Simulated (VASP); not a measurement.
Here is a VASP 6.6.1 calculation.

File INCAR:

```
SYSTEM = GaBPN
PREC     = Accurate       ! precision mode
ENCUT    = 520            ! plane-wave cutoff, eV
EDIFF    = 1E-6           ! SCF threshold, eV
ISMEAR   = 0              ! smearing method
SIGMA    = 0.05           ! smearing width, eV
LREAL    = .FALSE.        ! projectors in reciprocal space
LASPH    = .TRUE.         ! aspherical terms in the spheres
NELM     = 80             ! most SCF steps
ALGO     = Fast           ! electronic algorithm
ISIF     = 2              ! what is computed and relaxed
LWAVE    = .FALSE.        ! write WAVECAR
LCHARG   = .TRUE.         ! write CHGCAR
GGA      = PE             ! functional
LVHAR    = .TRUE.       
KPAR     = 8
```

Contents of KPOINTS:

```
Automatic mesh
0
G
  7 5 1
  0 0 0
```

POSCAR

```
GaBPN                                   
1.0
    3.1958207093      0.0000000000      0.0000000000
    0.0000000000      4.5195729900      0.0000000000
    0.0000000000      0.0000000000     25.7959238257
  B               P               Ga              N             
     8     8     8     8
Direct
     0.0000000000000000    0.0469287735651799    0.9967497766926298
     0.5000000000000000    0.5457339266955517    0.0661152379437140
     0.0000000000000000    0.0447565826434802    0.1257266865873120
     0.5000000000000000    0.5452815328632670    0.1897603783064584
     0.0000000000000000    0.0452806559250157    0.2508133643617448
     0.5000000000000000    0.5447552352162536    0.3148458898138918
     0.0000000000000000    0.0457216693778019    0.3744526477157969
     0.5000000000000000    0.5469024975869212    0.4438122691012533
     0.0000000000000000    0.2958599380134337    0.0626522008181121
     0.5000000000000000    0.7972942991618646    0.0051528309160953
     0.0000000000000000    0.2947658936759179    0.1884518837516200
     0.5000000000000000    0.7947313867441748    0.1276600230655754
     0.0000000000000000    0.2947366537710756    0.3129121515769889
     0.5000000000000000    0.7947452642871226    0.2521188058379049
     0.0000000000000000    0.2973190847572936    0.4354058698300743
     0.5000000000000000    0.7958139230995693    0.3779103025134216
     0.0000000000000000    0.9600351705890545    0.5024768281662699
     0.5000000000000000    0.4537137012145543    0.5625363989487434
     0.0000000000000000    0.9537809240009398    0.6271254098807350
     0.5000000000000000    0.4541519851274819    0.6884487285169580
     0.0000000000000000    0.9541380770388589    0.7520969405406356
     0.5000000000000000    0.4537776886261034    0.8134217281066181
     0.0000000000000000    0.9536883373417205    0.8780163048924085
     0.5000000000000000    0.4600391571946303    0.9380879197712437
     0.0000000000000000    0.2030966801658118    0.5652592712926134
     0.5000000000000000    0.7047140851024587    0.4983999137762576
     0.0000000000000000    0.2028610019931324    0.6895209966716722
     0.5000000000000000    0.7024003135346981    0.6255098656758187
     0.0000000000000000    0.2023789285599467    0.8150390492856506
     0.5000000000000000    0.7028477547920510    0.7510258377481314
     0.0000000000000000    0.2046883254715956    0.9421564951277238
     0.5000000000000000    0.7030605518630376    0.8752941577659339
```

Potentials or basis: VASP PAW PBE potentials, release 64 (B, P, Ga_d, N).

The run is started by

```bash
$ cat potpaw_PBE.64/B/POTCAR potpaw_PBE.64/P/POTCAR potpaw_PBE.64/Ga_d/POTCAR potpaw_PBE.64/N/POTCAR > POTCAR
$ mpirun -np 8 vasp_std > vasp.out
```

Problem. Estimate the band gap on the k mesh.

Solution. 0.69 eV, direct.

Problem. Estimate the largest force.

Solution. 0.016 eV/Å.

Stress tensor (GPa, compression positive):
```
3.51 0.00 0.00
0.00 3.41 0.00
0.00 0.00 0.04
```

PBE gaps usually lie below the measured ones, often by a third to a half.

Time and hardware: the VASP run behind this (32 atoms in its input) took 4.1 min (wall time) on 8 MPI ranks of Intel Xeon Platinum 8488C (Sapphire Rapids). The host was shared with other jobs, which can slow a run.
